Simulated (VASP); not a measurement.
All values below come from PBEsol GGA, VASP's PBE PAW potentials (set 64) (plane waves; VASP).

Input for VASP

POSCAR:
```
NaNbO3
1
    3.9437033259    -0.0000000000     0.0000000000
    0.0000000000     3.9437033259    -0.0000000000
    0.0000000000     0.0000000000     3.9437033259
Na Nb O
1 1 3
Direct
  0.0000000000   0.0000000000   0.0000000000
  0.5000000000   0.5000000000   0.5000000000
  0.5000000000   0.5000000000   0.0000000000
  0.0000000000   0.5000000000   0.5000000000
  0.5000000000   0.0000000000   0.5000000000
```

**INCAR**
```
ALGO  =  Normal
EDIFF  =  1E-6
EDIFFG  =  -0.02
ENCUT  =  520
GGA  =  PS
IBRION  =  2
ISIF  =  3
ISMEAR  =  0
LASPH  =  .TRUE.
LCHARG  =  .FALSE.
LMAXMIX  =  4
LREAL  =  .FALSE.
LWAVE  =  .FALSE.
NELM  =  100
NSW  =  60
PREC  =  Accurate
SIGMA  =  0.05
SYSTEM  =  NaNbO3
```

KPOINTS:
```
kpoints
0
Gamma
  5 5 5
0 0 0
```

POTCAR, in this order: Na_pv Nb_sv O (PBE.64 set). Program: vasp_std.

Output of the run:

**OSZICAR**
```
       N       E                     dE             d eps       ncg     rms          rms(c)
DAV:   1     0.457790223471E+03    0.45779E+03   -0.21074E+04   484   0.187E+03
DAV:   2     0.158588890061E+01   -0.45620E+03   -0.44610E+03   544   0.610E+02
DAV:   3    -0.466405987339E+02   -0.48226E+02   -0.46520E+02   746   0.173E+02
DAV:   4    -0.488340654906E+02   -0.21935E+01   -0.21897E+01   659   0.356E+01
DAV:   5    -0.488898456444E+02   -0.55780E-01   -0.55773E-01   789   0.419E+00    0.191E+01
DAV:   6    -0.409196824078E+02    0.79702E+01   -0.44195E+01   694   0.528E+01    0.682E+00
DAV:   7    -0.407284076710E+02    0.19127E+00   -0.28850E+00   641   0.127E+01    0.388E+00
DAV:   8    -0.406956439625E+02    0.32764E-01   -0.32889E-01   739   0.573E+00    0.831E-01
DAV:   9    -0.406904505527E+02    0.51934E-02   -0.36640E-02   709   0.192E+00    0.495E-01
DAV:  10    -0.406905501303E+02   -0.99578E-04   -0.11592E-02   571   0.944E-01    0.767E-02
DAV:  11    -0.406904848439E+02    0.65286E-04   -0.99266E-04   659   0.284E-01    0.590E-02
DAV:  12    -0.406904909895E+02   -0.61457E-05   -0.16210E-04   683   0.979E-02    0.110E-02
DAV:  13    -0.406904911489E+02   -0.15940E-06   -0.83806E-06   640   0.223E-02
   1 F= -.40690491E+02 E0= -.40690491E+02  d E =-.406905E+02
```

OUTCAR:
```
------------------------ aborting loop because EDIFF is reached ----------------------------------------
  FORCE on cell =-STRESS in cart. coord.  units (eV):
  Direction    XX          YY          ZZ          XY          YZ          ZX
  --------------------------------------------------------------------------------------
  Total       -0.0862453     -0.0862453     -0.0862453     -0.0000000     -0.0000000      0.0000000
  in kB       -2.2528545     -2.2528545     -2.2528545     -0.0000000     -0.0000000      0.0000000
  external PRESSURE =      -2.2528545 kB  Pullay stress =       0.0000000 kB
  volume of cell :       61.34
      direct lattice vectors                 reciprocal lattice vectors
     3.943703326  0.000000000  0.000000000     0.253568770  0.000000000  0.000000000
     0.000000000  3.943703326  0.000000000     0.000000000  0.253568770  0.000000000
     0.000000000  0.000000000  3.943703326     0.000000000  0.000000000  0.253568770
 POSITION                                       TOTAL-FORCE (eV/Angst)
 -----------------------------------------------------------------------------------
      0.00000      0.00000      0.00000         0.000000      0.000000      0.000000
      1.97185      1.97185      1.97185         0.000000      0.000000      0.000000
      1.97185      1.97185      0.00000         0.000000      0.000000      0.000000
      0.00000      1.97185      1.97185         0.000000      0.000000      0.000000
      1.97185      0.00000      1.97185         0.000000      0.000000      0.000000
 -----------------------------------------------------------------------------------
    total drift:                                0.000000      0.000000     -0.000000
  FREE ENERGIE OF THE ION-ELECTRON SYSTEM (eV)
  ---------------------------------------------------
  free  energy   TOTEN  =       -40.6904911489 eV

  energy  without entropy=      -40.6904911489  energy(sigma->0) =      -40.69049115

 reached required accuracy - stopping structural energy minimisation
```
(Selected blocks of OUTCAR.)

The structure comes from a computed database's NaNbO3 entry (Pm-3m); how it stands against other phases isn't given here. It was relaxed first. The start is the result of an earlier pass.
